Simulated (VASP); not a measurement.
# GeICl₂F: constrained RPA: how the levels kept from screening move one pair's Coulomb integrals

GeICl₂F, molecule in box, 5 atoms in the cell. PBE, constrained RPA for the effective Coulomb interaction; PAW potentials F_GW, Ge_d_GW, Cl_GW, I_GW (PBE set).

Room added around the molecule (Å): 8; Target states: HOMO and LUMO; Empty bands asked for: 420; Cutoff of the response function (eV): 80.

## Input

INCAR.step1:
```
SYSTEM = GeICl2F
ALGO = Normal ; EDIFF = 1E-7
ENCUT = 490 ; GGA = PE
ISMEAR = -1 ; LASPH = .True.
LCHARG = .False. ; LWAVE = .True.
NELM = 150 ; PREC = Accurate
SIGMA = 0.02
```

INCAR.step2, as INCAR.step1 but for:
```
- NELM = 150
+ LOPTICS = .True.
+ NBANDS = 441
+ NELM = 40
+ NELMIN = 12
```

INCAR.step3:
```
SYSTEM = GeICl2F
ALGO = CRPA ; ENCUT = 490
ENCUTGW = 80 ; GGA = PE
ISMEAR = -1 ; LASPH = .True.
LCHARG = .False. ; LOCALIZED_BASIS = BLOCH
LWAVE = .False. ; NBANDS = 444
NTARGET_STATES = 21 22 ; PREC = Accurate
PRECFOCK = Fast ; SIGMA = 0.02
```

INCAR.step4, as INCAR.step3 but for:
```
+ NCRPA_BANDS = 21 22
```

INCAR.step5 to INCAR.step6 change the same tag again: NCRPA_BANDS = 20 21 22 23, 19 20 21 22 23 24.

KPOINTS:
```
k-points
0
Gamma
  1 1 1
```

POSCAR:
```
GeICl2F
1.0
   11.3600000000      0.0000000000      0.0000000000
    0.0000000000     11.5300000000      0.0000000000
    0.0000000000      0.0000000000     10.6700000000
F Ge Cl I
1 1 2 1
Direct
    0.4619806300      0.4525802200      0.6250093700
    0.4962323900      0.4517042500      0.4682989600
    0.6478873200      0.3467953200      0.4484395500
    0.3521126800      0.3739072000      0.3749906300
    0.5302376800      0.6532046800      0.3998922200
```

Commands (each step's output is kept before the next begins):
```
cat potpaw_PBE.64/F_GW/POTCAR potpaw_PBE.64/Ge_d_GW/POTCAR potpaw_PBE.64/Cl_GW/POTCAR potpaw_PBE.64/I_GW/POTCAR > POTCAR
cp INCAR.step1 INCAR
mpirun -np 4 vasp_std > vasp.out
cp INCAR.step2 INCAR
mpirun -np 4 vasp_std > vasp.out
cp INCAR.step3 INCAR
mpirun -np 4 vasp_std > vasp.out
rm WFULL*.tmp
cp INCAR.step4 INCAR
mpirun -np 4 vasp_std > vasp.out
rm WFULL*.tmp
cp INCAR.step5 INCAR
mpirun -np 4 vasp_std > vasp.out
rm WFULL*.tmp
cp INCAR.step6 INCAR
mpirun -np 4 vasp_std > vasp.out
```

## Result

- Smallest screened Coulomb mean in the table (eV): 5.83
- Largest (eV): 5.85

The same integrals with different levels kept from screening:

| Transitions left out of the screening | Number of target states | Screened Coulomb mean (eV) | Screened exchange between states (eV) | Bare exchange between states (eV) |
|---|---|---|---|---|
| nothing | 2 | 5.83 | 0.15 | 0.26 |
| HOMO and LUMO (bands 21 to 22) | 2 | 5.83 | 0.17 | 0.26 |
| HOMO-1 to LUMO+1 (bands 20 to 23) | 2 | 5.84 | 0.17 | 0.26 |
| HOMO-2 to LUMO+2 (bands 19 to 24) | 2 | 5.85 | 0.17 | 0.26 |

Target levels:

| Band | Energy (eV) | Occupation |
|---|---|---|
| 21 | -6.69 | 1.00 |
| 22 | -3.01 | 0.00 |

Limits: another level lies only 0.05 eV from the targets, so small changes of the settings can swap it in.

VASP 6.6.1 took 380 s on 4 cores (AMD EPYC 7R13 (Zen 3)), a shared host.
